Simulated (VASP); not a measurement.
VASP runs on GaN (space group P6_3mc) share one base input (PBE GGA, plane waves, VASP's PBE PAW potentials (set 64)) and change the settings named in each case.

**KPOINTS**
```
K-points
0
G
  6 6 4
```

### POSCAR
```
GaN
3.1895680
  1.0000000000   0.0000000000   0.0000000000
 -0.5000000000   0.8660251169   0.0000000000
  0.0000000000   0.0000000000   1.6282449535
Ga N
2 2
Cart
  0.5000005000   0.2886747503   0.8126244914
 -0.0000005000   0.5773503666   1.6267469682
  0.5000005000   0.2886747503   1.4262123197
 -0.0000005000   0.5773503666   0.6120898429
```

### INCAR
```
ALGO  =  Normal
EDIFF  =  1E-6
ENCUT  =  400
GGA  =  PE
ISIF  =  2
ISMEAR  =  0
LASPH  =  .TRUE.
LCHARG  =  .FALSE.
LMAXMIX  =  4
LREAL  =  .FALSE.
LWAVE  =  .FALSE.
NELM  =  100
PREC  =  Accurate
SIGMA  =  0.01
SYSTEM  =  GaN
```

POTCAR, in this order: Ga_d N (PBE.64 set). Program: vasp_std.

| change | E(σ→0) (eV/atom) | pressure (GPa) | −TS (eV) |
|---|---|---|---|
| base run | -6.0754 | 1.54 | 0.0000 |
| EDIFF = 1E-09, ENCUT = 560, KPOINTS 9×9×6 Γ-centred mesh | -6.0769 | 5.04 | 0.0000 |
| EDIFF = 1E-03, ENCUT = 320, ISMEAR = 1, SIGMA = 0.2, KPOINTS 6×6×6 Γ-centred mesh | -6.0756 | ? | 0.0010 |
| GGA removed, KPOINTS 4×4×4 Γ-centred mesh shifted by (0.5, 0.5, 0.5), POTCAR Ga_d N (LDA.64 set) | -6.9770 | -9.03 | 0.0000 |
| EDIFF = 1E-03, ENCUT = 200, GGA removed, KPOINTS 2×2×2 Γ-centred mesh shifted by (0.5, 0.5, 0.5), POTCAR Ga_d N (LDA.64 set) | -6.7916 | -130.30 | 0.0000 |
| ENCUT = 240, GGA removed, ISMEAR = -1, SIGMA = 0.272, KPOINTS 1×1×1 Γ-centred mesh, POTCAR Ga_d N (LDA.64 set) | -2.3477 | -25.94 | -0.9244 |
| ENCUT = 200, ISMEAR = 1, SIGMA = 0.2, KPOINTS 4×4×4 Γ-centred mesh | -5.9596 | -116.21 | 0.0010 |
| AEXX = 0.2, AGGAC = 0.81, AGGAX = 0.72, ALDAC = 0.19, GGA = B3, HFRCUT = -1, ISYM = 3, LHFCALC = .TRUE., PRECFOCK = Fast, KPOINTS 3×3×3 Γ-centred mesh | -6.9351 | 1.67 | 0.0000 |
| AEXX = 0.25, HFSCREEN = 0.2, ISYM = 3, LHFCALC = .TRUE., PRECFOCK = Fast, KPOINTS 3×3×3 Γ-centred mesh | -7.3324 | -4.83 | 0.0000 |

Question: Fill in the missing entries.

Answer: 
- EDIFF = 1E-03, ENCUT = 320, ISMEAR = 1, SIGMA = 0.2, KPOINTS 6×6×6 Γ-centred mesh, pressure (GPa): -10.85

Energies of different potentials or functionals have different zeros.  At 400 eV the pressure carries a Pulay error of a few GPa, and under PBE the large negative pressures at 320 and 200 eV come mostly from this error, not from the crystal. The run with a single k-point is far from converged in its mesh, so its energy, pressure and −TS say little about GaN.

Left out are runs that ran out of time, are held back, or changed the cell or the kind of run, fixed moments of cells without a moment, rows past the twelfth, gaps on odd meshes, pressures of charged cells and columns that move by less than the noise.

The structure comes from a computed database's GaN entry; how it stands against other phases isn't given here. The cell was not relaxed at this level, its lattice was scaled by up to 2.5 %.
